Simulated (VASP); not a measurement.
Input:

```
CELL_PARAMETERS angstrom
      2.91659     0.00000     0.00000
     -1.45829     2.52584     0.00000
      0.00000     0.00000     2.83944
ATOMIC_POSITIONS crystal
  W  0.99433 0.99532 0.00464
  C  0.67234 0.33801 0.49536
```

These are PBE GGA, VASP's PBE PAW potentials (set 64) (plane waves; VASP) values and carry that method's errors. Settings: 400 eV cut-off, 10×10×9 Γ-centred mesh, Fermi-Dirac smearing of 0.10 eV, potentials W_sv C.

At this cut-off the stress carries a Pulay error, which pulls relaxed volumes low.

Task: Give the force on each atom (eV/Å).

Result: 
```json
[
 {"atom": "W1", "Fx": "0.297", "Fy": "0.374", "Fz": "-0.368"},
 {"atom": "C2", "Fx": "-0.297", "Fy": "-0.374", "Fz": "0.368"}
]
```

Task: Give the stress tensor in GPa (positive for a compressed cell).

Result: 
```
 1.55  -0.75  -0.19
-0.75   3.42  -0.25
-0.19  -0.25   3.47
```
The pressure is its mean diagonal, 2.81 GPa.

The structure comes from a computed database's WC entry; how it stands against other phases isn't given here. The cell was not relaxed at this level, atoms are displaced from their ideal sites.
